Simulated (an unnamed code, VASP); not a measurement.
# SnO2 in two plane-wave programs, part 2 of 3

Aim: how closely do two programs agree when they are given the same cell, functional and k mesh? The cell is taken from a series of runs on this material, whose earlier steps may have relaxed, scaled, displaced or heated it; both programs get it as it stands.

VASP 6.6.1 and the unnamed code.

So far: Starting point; VASP: zone-centre phonons, PBE, pair 1.

### Step 3. The unnamed code: zone-centre phonons, PBE, pair 1

Level of this step: the unnamed code beside VASP: Kohn-Sham DFT, plane waves, PBE (unnamed code).

The unnamed code runs on its PAW soft_1 files.

The same cell, functional and mesh now go to the unnamed code, which takes its cutoff from its data sets.

The input, input.yaml:

```yaml
crystal:
  lattice:
    - [3.2272770113, 0.0, 0.0]
    - [-1.6136385057, 2.8787509932, 0.0]
    - [0.0, 0.0, 28.308]
  atoms:
    - { symbol: Sn, position: [0.0, 0.0, 0.3532570298] }
    - { symbol: O, position: [0.333760089, 0.6675201781, 0.3882423654] }
    - { symbol: O, position: [0.666239911, 0.3324798219, 0.3182716942] }
  periodic: [true, true, false]
kpoints:
  mp_grid: { grid: [9, 9, 1] }
hamiltonian:
  xc: pbe
  pseudopotentials: { kind: paw, paw: { folder: soft_1 } }
scf:
  occupations: { method: fixed }
output:
  eigenvalues: true
phonons:
  method: dfpt
```

Launch:

```console
dft run input.yaml --threads 4 --pin off --max-ram 16384MiB --backend cpu --events-out ev --progress --plain --runs-dir out
```

Numbers of over 12 decimals in the logs are rounded to 6 here.

Output:

```text
Warning: crystal.symmetry: narrowed to the stabiliser of the run's FFT grids — unitary ops 4 → 2. A phonons.method: dfpt run fills in the rows of the dynamical matrix that it does not solve by its symmetry operations, which is exact only for operations that map its FFT grids onto themselves: filled in by any other, the frequencies could depend on the order in which like atoms are typed, or, by more than the grids' own error, on where the crystal sits among the grids' points. Excluded: 2 operations. The run can therefore solve more perturbations, solve them on more k-points, or both, and cost more. [rest of the remark cut]
Engine: dft, aarch64-unknown-linux-gnu
Pseudopotentials: kind: paw
Pseudopotential: Sn, paw, valence charge 14, recommended cutoff 420 eV (normal), soft_1/Sn.paw
Pseudopotential: O, paw, valence charge 6, recommended cutoff 420 eV (normal), soft_1/O.paw
Functional definition: PBE
  parameter kappa = 0.804
  parameter beta = 0.066725
  exchange = pbe_x(kappa = kappa, mu = beta*pi^2/3)
  correlation = pbe_c(beta = beta)
Crystal: 3 atoms, lattice volume = 262.996 Å³
Basis set: ecut = 420 eV, 5231 PW (Γ), exchange–correlation on 48×48×384 points (8 copies of the dense FFT grid, shifted against one another)
Bands: 17, of which v1, the nominal top of the filled ones, is band 13 counted from 1 (12 counted from 0)
Symmetry: 4 space group operations
k-points: 25 of 81 (irreducible under 2 space group operations, time reversal used)
Non-local potential: Sn, projectors of the file, l = 0: 2, l = 1: 2, l = 2: 2, l = 3: 1
Non-local potential: O, projectors of the file, l = 0: 2, l = 1: 2, l = 2: 1
PAW form: soft (Blöchl's): semilocal exchange-correlation on the pseudo side does not see the compensation charge
PAW one-centre angular grid: Sn, 590 points (default); XC on 64 Gauss nodes
PAW one-centre angular grid: O, 110 points (default); XC on 64 Gauss nodes
Initial density: superposition of atomic densities (neutral atoms: chi_scale 0, normalization atom)
Initial wavefunctions: pseudopotential atomic-orbital guess
Functional: x = pbe(κ = 0.804, μ = 0.219515), c = pbe(β = 0.066725)
SCF iter   1: F=—  HF=-7161.576580 eV  |F-HF|=—  |Δ(HF+E_count)|=         —  Δρ=6.18e-2  dr2=1.08e1  ethr=3.10e-3  ⟨swp⟩=7.3  Hψ=2509  notcnv=0  defer=48
preconditioner: auto → none  [insulator: Δε(μ)=4.142 eV  Ē_g=19.066 eV  n_scr=16 (ndim 8)  ℏωp=11.7 eV  f_vac=0.806  ε∞_Penn≈1.4]
SCF iter   2: F=—  HF=-7159.549777 eV  |F-HF|=—  |Δ(HF+E_count)|=    2.03e0  Δρ=4.60e-2  dr2=3.50e0  ethr=3.10e-3  ⟨swp⟩=5.3  Hψ=1587  notcnv=0  defer=50
SCF iter   3: F=—  HF=-7158.595725 eV  |F-HF|=—  |Δ(HF+E_count)|=   9.54e-1  Δρ=9.72e-3  dr2=1.21e-1  ethr=3.10e-3  ⟨swp⟩=4.9  Hψ=1370  notcnv=0  defer=42
SCF iter   4: F=—  HF=-7158.584815 eV  |F-HF|=—  |Δ(HF+E_count)|=   1.09e-2  Δρ=1.10e-3  dr2=2.09e-3  ethr=4.64e-4  ⟨swp⟩=3.5  Hψ=905  notcnv=0  defer=50
SCF iter   5: F=—  HF=-7158.583824 eV  |F-HF|=—  |Δ(HF+E_count)|=   9.91e-4  Δρ=3.29e-4  dr2=1.41e-4  ethr=8.03e-6  ⟨swp⟩=4.0  Hψ=1093  notcnv=0  defer=50
SCF iter   6: F=—  HF=-7158.583794 eV  |F-HF|=—  |Δ(HF+E_count)|=   3.03e-5  Δρ=1.28e-4  dr2=2.79e-5  ethr=5.43e-7  ⟨swp⟩=3.3  Hψ=1006  notcnv=0  defer=50
SCF iter   7: F=—  HF=-7158.583789 eV  |F-HF|=—  |Δ(HF+E_count)|=   4.73e-6  Δρ=2.68e-5  dr2=1.33e-6  ethr=1.07e-7  ⟨swp⟩=3.3  Hψ=887  notcnv=0  defer=50
SCF iter   8: F=—  HF=-7158.583789 eV  |F-HF|=—  |Δ(HF+E_count)|=   8.23e-8  Δρ=3.63e-6  dr2=2.28e-8  ethr=5.10e-9  ⟨swp⟩=2.9  Hψ=829  notcnv=0  defer=50
SCF iter   9: F=—  HF=-7158.583789 eV  |F-HF|=—  |Δ(HF+E_count)|=   8.48e-9  Δρ=4.32e-7  dr2=3.55e-10  ethr=8.77e-11  ⟨swp⟩=3.5  Hψ=1018  notcnv=0  defer=50
SCF iter  10: F=-7158.583789 eV  HF=-7158.583789 eV  |F-HF|=3.64e-12  |Δ(HF+E_count)|=  4.68e-10  Δρ=5.61e-8  dr2=4.08e-12  ethr=1.00e-12  ⟨swp⟩=24.8  Hψ=5156  notcnv=0
SCF 1 converged in 10 iterations: F = -7158.583789 eV  dr2 = 4.08e-12
  greatest PAW one-centre occupation: 0.996 electrons in one spin orbital (limit 2), on the Sn atom at site 0 (counted from 0), in its partial waves of l = 2
DFPT response loops at Γ: preconditioner auto → none (the input reference at scf.mixing.eps_inf says where Resta's filter doesn't serve); β = 0.50; Broyden in place of MSR1
SCF converged after 10 iterations
Free energy (F): -7158.583789 eV
Harris-Foulkes:  -7158.583789 eV  (|F-HF|=3.64e-12)
Internal energy: -7158.583789 eV  (E = F + TS)
E sigma→0 (E₀):  -7158.583789 eV
Fermi energy:    -8.171936 eV
--- Per-component energies (eV) ---
  E_band       = -500.766640
  E_kinetic    = 504.294708
  E_local      = -41886.624375  (includes V_loc(G=0)·N_el)
  E_nonlocal   = 249.473902
  E_hartree    = 20653.811244
  E_xc         = -267.265915
  E_vxc        = -260.935381  (∫ρ·V_xc dr)
  E_paw        = -4698.101582  (= ΣΔE_a)
  E_vpaw       = -414.599812  (= ΣTr[D̂ρ^β])
  E_aug_tail   = 0.001785  (compensation charges beyond the density's cutoff)
  E_ewald      = 18285.826442
  E_smearing   = -0.000000  (= −TS)
  E_closure    = 0.000000  (closes the sum)
  Σ components = -7158.583789   (vs F -7158.583789, Δ=0.00e0)
--- Band table (eV; the first three rows and the last of 25) ---
  k-point 0: bands = [... 9 lower, -9.3665, -9.0604, -8.9475, -8.7297, -5.8235, -2.5986, -0.2322, -0.2028]
  k-point 1: bands = [... 9 lower, -9.6724, -9.2266, -8.7890, -8.4941, -5.2623, -2.2119, -0.0733, 0.0314]
  k-point 2: bands = [... 9 lower, -10.1852, -9.3837, -8.6337, -8.3397, -4.1652, -1.4422, 0.2603, 0.7285]
  k-point 24: bands = [... 9 lower, -11.0501, -9.7264, -8.6808, -8.2009, -2.8425, -0.0232, 0.6302, 2.4957]
--- Phonons (Γ-DFPT): 9 representative perturbations + reference, on 25 of 81 k-points (Σ response iterations 41) ---
  ASR residual: 6.916e-5 → 0.000e0 eV/Å²; symmetrization residual: 6.255e-6 eV/Å²
  The last average, over the group as it would stand without the narrowing to the FFT grids, took up to 3.102e-6 eV/Å² of the zone centre's force constants
  ASR residual per site (eV/Å²): 6.92e-5 6.56e-5 5.78e-5
  Γ frequencies (cm⁻¹): 0.00 0.00 0.00 343.07 382.35 417.75 432.97 461.96 506.45
  non-analytic LO–TO correction: not included (Born effective charges unavailable; polar crystals: no LO–TO splitting at Γ)
```

Wall time 29 s (4 threads of Arm Neoverse V2, shared host); peak memory 0.81 GiB.

### Step 4. Differences

Known differences besides the potentials themselves: fixed occupations in the unnamed code, narrow Gaussian smearing in VASP; the unnamed code cuts the interaction across the vacuum, VASP repeats the sheet without a dipole correction; the cutoff is 420 eV in the unnamed code and 600 eV in VASP. Total energies have different zeros and are not compared.

Compared:

```csv
quantity,unnamed code,VASP,difference
optical mode 1 (cm⁻¹),343.1,348.5,-1.56 %
optical mode 2 (cm⁻¹),382.4,387.4,-1.31 %
optical mode 3 (cm⁻¹),417.8,420.6,-0.67 %
optical mode 4 (cm⁻¹),433.0,436.2,-0.75 %
optical mode 5 (cm⁻¹),462.0,461.7,+0.06 %
optical mode 6 (cm⁻¹),506.4,503.8,+0.52 %
```

Modes are paired by rising frequency, not by their patterns, so a pair may set unlike modes beside each other; they are those without the splitting of longitudinal modes. Where the cell holds vacuum, a pressure given here is an average over it and none of the material.

### Step 5. VASP: zone-centre phonons, PBE, pair 2

Second derivatives magnify differences that forces hide, and they need a tight electronic threshold.

The input, INCAR:

```
SYSTEM = SnO2
PREC = Accurate
ENCUT = 600
EDIFF = 1E-08
NELM = 120
ISMEAR = 0
SIGMA = 0.01
LREAL = .FALSE.
ALGO = Normal
GGA = PE
NBANDS = 19
LORBIT = 11
LWAVE = .FALSE.
LCHARG = .FALSE.
ISIF = 2
IBRION = 8
LASPH = .TRUE.
GGA_COMPAT = .FALSE.
EFERMI = MIDGAP
NELMDL = -8
KPAR = 2
```

The input, POSCAR:

```
SnO2
1.0
    3.3563680917      0.0000000000      0.0000000000
   -1.6781840459      2.7949038768      0.0000000000
    0.0000000000      0.0000000000     28.3080000000
Sn O
1 2
Direct
    0.0000000000      0.0000000000      0.3532570298
    0.3329801142      0.6659602284      0.3880068082
    0.6670198858      0.3340397716      0.3185072514
```

The input, KPOINTS:

```
Automatic mesh
0
Gamma
9 9 1
0 0 0
```

PAW data sets: Sn_d and O (PBE family, release 64).

Launch:

```console
mpirun -np 2 vasp_std
```

Output:

```text
[... set-up lines as in an earlier step ...]
 entering main loop
       N       E                     dE             d eps       ncg     rms          rms(c)
DAV:   1     0.252042947869E+03    0.25204E+03   -0.12017E+04  1086   0.122E+03
DAV:   2     0.186741026586E+02   -0.23337E+03   -0.22540E+03  1305   0.278E+02
DAV:   3    -0.202268956285E+02   -0.38901E+02   -0.38686E+02  1239   0.135E+02
DAV:   4    -0.211782398082E+02   -0.95134E+00   -0.95044E+00  1301   0.261E+01
[...]
DAV:  25    -0.181415646785E+02   -0.20995E-06   -0.16907E-09   973   0.217E-04    0.544E-05
DAV:  26    -0.181415647019E+02   -0.23477E-07   -0.11996E-10  1076   0.112E-04    0.746E-06
DAV:  27    -0.181415647100E+02   -0.80695E-08    0.83934E-11   920   0.519E-05
   1 F= -.18141565E+02 E0= -.18141565E+02  d E =0.000000E+00
 Linear response reoptimize wavefunctions to high precision
DAV:   1    -0.181415647151E+02   -0.51350E-08    0.12322E-10   978   0.354E-05
DAV:   2    -0.181415647152E+02   -0.38199E-10    0.12428E-10   932   0.132E-05
 Linear response DOF=           6
 Linear response progress:
[...]
RMM:  14    -0.359023779392E+00    0.21795E-07    0.73341E-09  1982   0.521E-05    0.191E-06
RMM:  15    -0.359023761261E+00    0.18132E-07    0.33202E-09  1977   0.446E-05    0.932E-07
RMM:  16    -0.359023764101E+00   -0.28408E-08   -0.20271E-08  1909   0.404E-05    0.499E-07
 first order change of Fermi-energy   0.75108E-01
 force on displaced ion       2 direction 2 :   0.000  -9.179  -0.741
 Linear response progress:
  Degree of freedom:   6/  6
       N       E                     dE             d eps       ncg     rms          rms(c)
RMM:   1    -0.407766195060E+00   -0.40777E+00    0.20544E-01  1997   0.402E+00
RMM:   2    -0.395183027026E+00    0.12583E-01   -0.13948E-02  1687   0.101E+00    0.185E-01
RMM:   3    -0.396100664004E+00   -0.91764E-03   -0.21389E-03  1849   0.316E-01    0.805E-02
RMM:   4    -0.396744955014E+00   -0.64429E-03   -0.30802E-04  1811   0.125E-01    0.399E-02
[...]
RMM:  19    -0.396945774325E+00    0.12698E-07   -0.22294E-08  1998   0.591E-05    0.150E-06
RMM:  20    -0.396945751794E+00    0.22531E-07   -0.23498E-09  1961   0.468E-05    0.111E-06
RMM:  21    -0.396945752008E+00   -0.21467E-09   -0.56257E-08  1994   0.376E-05    0.448E-07
 first order change of Fermi-energy  -0.17052E+01
 force on displaced ion       2 direction 3 :   0.000  -0.745 -11.831
 Linear response finished
```

Hardware: 2 MPI ranks of Intel Xeon 6975P-C (Granite Rapids), shared host.

Parts of OUTCAR (step 5):

```text
  Total       -2.4406885     -0.6283440      0.0095700      0.0000000      0.0169244     -0.0000000
  in kB      -14.7257457     -3.7910752      0.0577401      0.0000000      0.1021126     -0.0000000
  external PRESSURE =      -6.1530269 kB  Pullay stress =       0.0000000 kB

 POSITION                                       TOTAL-FORCE (eV/Angst)
 -----------------------------------------------------------------------------------
      0.00000      0.00000     10.00000         0.000000      0.000000      0.000000
     -0.00000      1.86129     10.98370        -0.000000      0.008474      0.047330
      1.67818      0.93361      9.01630         0.000000     -0.008474     -0.047330
 -----------------------------------------------------------------------------------
    total drift:                                0.000000     -0.000007      0.000026

[... 1 part as in an earlier step ...]

[... 1 further part left out ...]
```

### Step 6. The unnamed code: zone-centre phonons, PBE, pair 2

The same cell, functional and mesh now go to the unnamed code, which takes its cutoff from its data sets.

The cell is taken from a series of runs on this material, whose earlier steps may have relaxed, scaled, displaced or heated it; both programs get it as it stands.

input.yaml, the sections that differ from step 3:

```yaml
crystal:
  lattice:
    - [3.3563680917, 0.0, 0.0]
    - [-1.6781840459, 2.7949038768, 0.0]
    - [0.0, 0.0, 28.308]
  atoms:
    - { symbol: Sn, position: [0.0, 0.0, 0.3532570298] }
    - { symbol: O, position: [0.3329801142, 0.6659602284, 0.3880068082] }
    - { symbol: O, position: [0.6670198858, 0.3340397716, 0.3185072514] }
  periodic: [true, true, false]
# kpoints, hamiltonian, scf, output, phonons: as in step 3
```

Launch:

```console
dft run input.yaml --threads 4 --pin off --max-ram 16384MiB --backend cpu --events-out ev --progress --plain --runs-dir out
```

Output:

```text
[...]
Crystal: 3 atoms, lattice volume = 265.550 Å³
Basis set: ecut = 420 eV, 5287 PW (Γ), exchange–correlation on 48×48×384 points (8 copies of the dense FFT grid, shifted against one another)
Bands: 17, of which v1, the nominal top of the filled ones, is band 13 counted from 1 (12 counted from 0)
Symmetry: 4 space group operations
[...]
k-point 2: bands = [... 9 lower, -10.3461, -9.3435, -8.7189, -8.2683, -4.1775, -1.6244, 0.3314, 0.7727]
  k-point 24: bands = [... 9 lower, -10.9025, -9.7761, -8.6298, -8.1095, -2.8233, 0.0309, 0.7846, 2.3573]
[...]
ASR residual: 2.374e-4 → 0.000e0 eV/Å²; symmetrization residual: 1.047e-5 eV/Å²
[...]
ASR residual per site (eV/Å²): 2.37e-4 8.71e-5 9.15e-5
  Γ frequencies (cm⁻¹): 0.00 0.00 0.00 331.23 378.88 413.66 431.86 459.86 502.56
[...]
[key lines of the parts left out:]
SCF converged after 10 iterations
Free energy (F): -7158.561736 eV
Fermi energy:    -8.109461 eV
```

Wall time 30 s (4 threads of Arm Neoverse V2, shared host); peak memory 0.82 GiB.

### Step 7. Side by side

Both answers:

```csv
quantity,unnamed code,VASP,difference
optical mode 1 (cm⁻¹),331.2,337.3,-1.80 %
optical mode 2 (cm⁻¹),378.9,383.8,-1.28 %
optical mode 3 (cm⁻¹),413.7,417.0,-0.81 %
optical mode 4 (cm⁻¹),431.9,434.4,-0.58 %
optical mode 5 (cm⁻¹),459.9,460.7,-0.17 %
optical mode 6 (cm⁻¹),502.6,500.3,+0.45 %
```

Modes are paired by rising frequency, not by their patterns, so a pair may set unlike modes beside each other; they are those without the splitting of longitudinal modes. Where the cell holds vacuum, a pressure given here is an average over it and none of the material.

(Part 2 of 3 ends here.)

[Lines on the potential files, build, host, timing and source positions are cut from VASP's logs without a mark.]

[Logs are printed without paths, hosts, clocks, repeated set-up lines and the standing remarks that a program may print on its own settings, such as how far it seeks lower states.]

[Hosts, paths, dates, database ids (printed as entryN), source tags and the programs' standing remarks are cut or masked in the printed files.]

[VASP runs that did not converge can be left out without a line of their own.]
